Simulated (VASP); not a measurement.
Method: revTPSS meta-GGA, VASP's PBE PAW potentials (set 64) (plane waves; VASP).

A VASP calculation is set up with these files.

### INCAR
```
LWAVE = .FALSE.
IBRION = 2
ISIF = 3   # ions, shape and volume
NELM = 100   # most electronic steps
EDIFFG = -0.01
ENCUT = 520   # plane-wave cut-off (eV)
LCHARG = .FALSE.
SYSTEM = Mg
METAGGA = RTPSS
LMIXTAU = .TRUE.
NSW = 60
SIGMA = 0.1   # width (eV)
EDIFF = 1E-6   # SCF stop (eV)
ALGO = Normal   # blocked Davidson
LASPH = .TRUE.   # aspherical one-centre terms
PREC = Accurate
LREAL = .FALSE.   # projection in real space or not
ISMEAR = 1   # Methfessel-Paxton
```

POSCAR:
```
Mg
1
    1.5984784987    -2.7686464228     0.0000000000
    1.5984784987     2.7686464228     0.0000000000
    0.0000000000    -0.0000000000     5.1048090438
Mg
2
Direct
  0.3333330000   0.6666670000   0.2500000000
  0.6666670000   0.3333330000   0.7500000000
```

KPOINTS:
```
Automatic mesh
0
Gamma
12 12 7
0 0 0
```

POTCAR, in this order: Mg (PBE.64 set). Program: vasp_std.

The resulting files:

### OSZICAR
```
       N       E                     dE             d eps       ncg     rms          rms(c)
DAV:   1     0.871787432229E+01    0.87179E+01   -0.24045E+03   912   0.116E+03
DAV:   2     0.443264506564E+00   -0.82746E+01   -0.80207E+01  1488   0.102E+02
DAV:   3     0.235597759864E+00   -0.20767E+00   -0.20548E+00  1656   0.192E+01
DAV:   4     0.232627156262E+00   -0.29706E-02   -0.29570E-02  1656   0.238E+00
DAV:   5     0.232572342086E+00   -0.54814E-04   -0.54805E-04  1650   0.317E-01    0.788E-01
DAV:   6    -0.590398825166E+01   -0.61366E+01   -0.80964E+00   972   0.322E+01    0.802E-01
DAV:   7    -0.580601117941E+01    0.97977E-01   -0.31756E-01  1164   0.107E+01    0.854E-01
DAV:   8    -0.599817306741E+01   -0.19216E+00   -0.86863E-01  1398   0.235E+01    0.144E-01
DAV:   9    -0.610384288797E+01   -0.10567E+00   -0.94422E-01   936   0.167E+01    0.167E-01
DAV:  10    -0.610584246636E+01   -0.19996E-02   -0.17243E-02  1272   0.206E+00    0.118E-01
DAV:  11    -0.607543485053E+01    0.30408E-01   -0.90681E-02   912   0.568E+00    0.454E-02
DAV:  12    -0.601759604575E+01    0.57839E-01   -0.32481E-01   912   0.134E+01    0.369E-02
DAV:  13    -0.611397043420E+01   -0.96374E-01   -0.41794E-01   912   0.112E+01    0.141E-02
DAV:  14    -0.611508202451E+01   -0.11116E-02   -0.43039E-04  1278   0.315E-01    0.985E-03
DAV:  15    -0.611502073601E+01    0.61289E-04   -0.22002E-05  1164   0.837E-02    0.100E-02
DAV:  16    -0.611494838708E+01    0.72349E-04   -0.75224E-05   990   0.156E-01    0.253E-03
DAV:  17    -0.611508255622E+01   -0.13417E-03   -0.23376E-05   984   0.878E-02    0.804E-04
DAV:  18    -0.611508268434E+01   -0.12812E-06   -0.58837E-08   828   0.287E-03
   1 F= -.61150827E+01 E0= -.61151971E+01  d E =-.611508E+01
```

**OUTCAR**
```
------------------------ aborting loop because EDIFF is reached ----------------------------------------
  FORCE on cell =-STRESS in cart. coord.  units (eV):
  Direction    XX          YY          ZZ          XY          YZ          ZX
  --------------------------------------------------------------------------------------
  Total        0.0106127      0.0106127      0.0006000      0.0000000      0.0000000     -0.0000000
  in kB        0.3763165      0.3763166      0.0212754      0.0000000      0.0000000     -0.0000000
  external PRESSURE =       0.2579695 kB  Pullay stress =       0.0000000 kB
  volume of cell :       45.18
      direct lattice vectors                 reciprocal lattice vectors
     1.598478499 -2.768646423  0.000000000     0.312797451 -0.180593663  0.000000000
     1.598478499  2.768646423  0.000000000     0.312797451  0.180593663  0.000000000
     0.000000000  0.000000000  5.104809044     0.000000000  0.000000000  0.195893713
 POSITION                                       TOTAL-FORCE (eV/Angst)
 -----------------------------------------------------------------------------------
      1.59848      0.92288      1.27620        -0.000000     -0.000000      0.000000
      1.59848     -0.92288      3.82861         0.000000      0.000000      0.000000
 -----------------------------------------------------------------------------------
    total drift:                               -0.000001     -0.000006      0.000001
  FREE ENERGIE OF THE ION-ELECTRON SYSTEM (eV)
  ---------------------------------------------------
  free  energy   TOTEN  =        -6.1150826843 eV

  energy  without entropy=       -6.1154260809  energy(sigma->0) =       -6.11519715

 reached required accuracy - stopping structural energy minimisation
```
(Selected blocks of OUTCAR.)

The compound is Mg in the hcp structure. It was relaxed first. The start is the result of an earlier pass.
